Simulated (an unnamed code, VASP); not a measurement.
Two plane-wave programs on ZnHgO2

```
Zn Hg O
1.0
     1.66485    0.96120    5.92970
    -1.66485    0.96120    5.92970
     0.00000   -1.92241    5.92970
Zn Hg O
1 1 2
Direct
  0.99887 0.99887 0.99887
  0.49148 0.49148 0.49148
  0.36782 0.36782 0.36782
  0.89183 0.89183 0.89183
```

Alike in both runs: task single point; functional r2SCAN; k mesh 4 × 4 × 4; occupations fermi-dirac, width 0.02 eV; no spin polarisation.

|  | VASP | unnamed code |
| --- | --- | --- |
| version | VASP 6.6.1 | unnamed code |
| potentials or method | VASP PAW PBE potentials, release 64 (Zn, Hg, O) | plane waves |
| plane-wave cutoff (eV) | 520 | 500 |
| valence electrons in the cell | 36 | 44 |

The unnamed code gave:

```
pressure (GPa)                                  : 0.1
largest component of the traceless stress (GPa) : 0.04
rms of the force components (eV/Å)              : 0.009
```

Problem. Estimate VASP's values.

Solution. Pressure (GPa): 1.5; largest component of the traceless stress (GPa): 0.39; rms of the force components (eV/Å): 0.030.

Atom by atom the forces differ by 0.027 eV/Å (rms over components). The functional is the same, so the differences come from potentials, cutoffs and numerics. The two sets of potentials don't hold the same shells in valence.

Caveats: the k mesh is coarse (spacing up to 0.55 Å⁻¹), so the values aren't converged; the PAW data sets were made with another functional, which shifts forces and pressure a little (VASP). Spin-orbit coupling is left out, which matters for the levels of Hg.

Cost of the runs:

- unnamed code: 1.8 s of wall time on 4 threads (processor not recorded), started by `dft run input.yaml --threads 4 --pin off --max-ram 3686MiB --backend cpu --events-out ev --progress --plain --runs-dir out`.

Each run was timed once on a shared host, so it is rough. A run may also have computed things that aren't shown. The unnamed code was a development build.
